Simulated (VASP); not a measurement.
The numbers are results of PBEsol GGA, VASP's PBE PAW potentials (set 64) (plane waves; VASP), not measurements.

Input for VASP

File KPOINTS:
```
Automatic mesh
0
Gamma
6 6 6
0 0 0
```

INCAR:
```
# general
SYSTEM =K2S
PREC   =Accurate
ENCUT  =500
LREAL  =F
LASPH  =T

# electronic loop
EDIFF  =1E-6
NELM   =100
ALGO   =Normal

# smearing
ISMEAR =0
SIGMA  =0.05

# functional
GGA    =PS

# ions
IBRION =2
NSW    =40
ISIF   =3
EDIFFG =-0.02
PSTRESS=300

# output
LWAVE  =F
LCHARG =F
```

**POSCAR**
```
K2S
1
    0.0000000000     3.1078864789     3.1078864789
    3.1078864789    -0.0000000000     3.1078864789
    3.1078864789     3.1078864789     0.0000000000
K S
2 1
Direct
  0.2500000000   0.2500000000   0.2500000000
  0.7500000000   0.7500000000   0.7500000000
  1.0000000000   0.0000000000   0.0000000000
```

POTCAR, in this order: K_sv S (PBE.64 set). Program: vasp_std.

What does the run give for the energy per atom (σ→0) and band gap (on the k-mesh)?

```
Item                               Value
------------------------  --------------
energy per atom (σ→0)     -2.505 eV/atom
band gap (on the k-mesh)         2.93 eV
```

OSZICAR:
```
...
DAV:   8    -0.753433454685E+01   -0.23247E-01   -0.40935E-01   608   0.426E+00    0.194E+00
DAV:   9    -0.751419278717E+01    0.20142E-01   -0.13903E-01   632   0.215E+00    0.413E-01
DAV:  10    -0.751574184873E+01   -0.15491E-02   -0.72170E-03   696   0.539E-01    0.235E-01
DAV:  11    -0.751575903824E+01   -0.17190E-04   -0.59203E-04   720   0.159E-01    0.550E-02
DAV:  12    -0.751574613375E+01    0.12904E-04   -0.77192E-05   664   0.645E-02    0.434E-02
DAV:  13    -0.751575479830E+01   -0.86645E-05   -0.21835E-05   704   0.307E-02    0.867E-03
DAV:  14    -0.751575494429E+01   -0.14600E-06   -0.17267E-06   608   0.113E-02
   1 F= 0.37260516E+01 E0= 0.37260516E+01  d E =0.372605E+01
```

The compound is K2S in the antifluorite structure. It was relaxed first under an external pressure of 30 GPa. Symmetry holds it in this structure, though K2S takes denser ones under such pressure. F in OSZICAR is the enthalpy, which includes the pressure–volume term.
